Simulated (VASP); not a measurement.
Output of a VASP run:

### OSZICAR
```
       N       E                     dE             d eps       ncg     rms          rms(c)
DAV:   1     0.189542920639E+03    0.18954E+03   -0.89082E+03  1176   0.889E+02
DAV:   2     0.580699582540E+01   -0.18374E+03   -0.18021E+03  1428   0.281E+02
DAV:   3    -0.909911194258E+01   -0.14906E+02   -0.14797E+02  1416   0.863E+01
DAV:   4    -0.951066897494E+01   -0.41156E+00   -0.41132E+00  1620   0.195E+01
DAV:   5    -0.951389117107E+01   -0.32222E-02   -0.32221E-02  1436   0.148E+00    0.335E+00
DAV:   6    -0.932588679630E+01    0.18800E+00   -0.47047E-01  1434   0.479E+00    0.218E+00
DAV:   7    -0.931615505582E+01    0.97317E-02   -0.17388E-01  1378   0.216E+00    0.943E-01
DAV:   8    -0.931666505780E+01   -0.51000E-03   -0.22353E-02  1242   0.137E+00    0.223E-01
DAV:   9    -0.931663888172E+01    0.26176E-04   -0.29842E-03  1244   0.430E-01    0.937E-02
DAV:  10    -0.931670308654E+01   -0.64205E-04   -0.32986E-04  1210   0.150E-01    0.251E-02
DAV:  11    -0.931671154019E+01   -0.84537E-05   -0.39255E-05  1312   0.373E-02    0.138E-02
DAV:  12    -0.931671138826E+01    0.15193E-06   -0.86698E-06  1286   0.184E-02
   1 F= -.93167114E+01 E0= -.93167114E+01  d E =-.652852E-10
```

File OUTCAR:
```
------------------------ aborting loop because EDIFF is reached ----------------------------------------
  FORCE on cell =-STRESS in cart. coord.  units (eV):
  Direction    XX          YY          ZZ          XY          YZ          ZX
  --------------------------------------------------------------------------------------
  Total       -0.9952169     -0.9952168     -0.8983737      0.0000000      0.0000000      0.0000000
  in kB      -11.7061236    -11.7061228    -10.5670161      0.0000000      0.0000005      0.0000000
  external PRESSURE =     -11.3264208 kB  Pullay stress =       0.0000000 kB
  volume of cell :      136.21
      direct lattice vectors                 reciprocal lattice vectors
     2.313300000  1.335584000  7.347857000     0.216141443  0.124789324  0.045364706
    -2.313300000  1.335584000  7.347857000    -0.216141443  0.124789324  0.045364706
     0.000000000 -2.671169000  7.347857000     0.000000000 -0.249578649  0.045364689
 POSITION                                       TOTAL-FORCE (eV/Angst)
 -----------------------------------------------------------------------------------
      0.00000      0.00000      0.00000         0.000000      0.000000     -0.000000
      0.00000     -0.00000     16.56237        -0.000000      0.000000     -0.158401
      0.00000     -0.00000      5.48120        -0.000000     -0.000000      0.158401
 -----------------------------------------------------------------------------------
    total drift:                                0.000000      0.000000     -0.000000
  FREE ENERGIE OF THE ION-ELECTRON SYSTEM (eV)
  ---------------------------------------------------
  free  energy   TOTEN  =        -9.3167113883 eV

  energy  without entropy=       -9.3167113882  energy(sigma->0) =       -9.31671139
```
(Selected blocks of OUTCAR.)

### POSCAR
```
PbI2
1
    2.3133000000     1.3355840000     7.3478570000
   -2.3133000000     1.3355840000     7.3478570000
    0.0000000000    -2.6711690000     7.3478570000
Pb I
1 2
Direct
  0.0000000000   0.0000000000   0.0000000000
  0.7513470000   0.7513470000   0.7513470000
  0.2486530000   0.2486530000   0.2486530000
```

Reconstruct the remaining input files.

This is not unique; one that fits is the input of the run itself, PBEsol GGA, plane waves, VASP's PBE PAW potentials (set 64).

INCAR:
```
SYSTEM=PbI2
PREC=Accurate; ENCUT=300; LREAL=.FALSE.
LASPH=.TRUE.
EDIFF=1E-6; NELM=100; ALGO=Normal
LMAXMIX=4
ISMEAR=-1; SIGMA=0.05
GGA=PS
ISIF=2
LWAVE=.FALSE.; LCHARG=.FALSE.
```

### KPOINTS
```
Automatic mesh
0
Gamma
6 6 6
0 0 0
```

POTCAR, in this order: Pb_d I (PBE.64 set). Program: vasp_std.

At this cut-off the stress carries a Pulay error, which pulls relaxed volumes low.

The structure comes from a computed database's PbI2 entry (R-3m); how it stands against other phases isn't given here. The cell was not relaxed at this level.
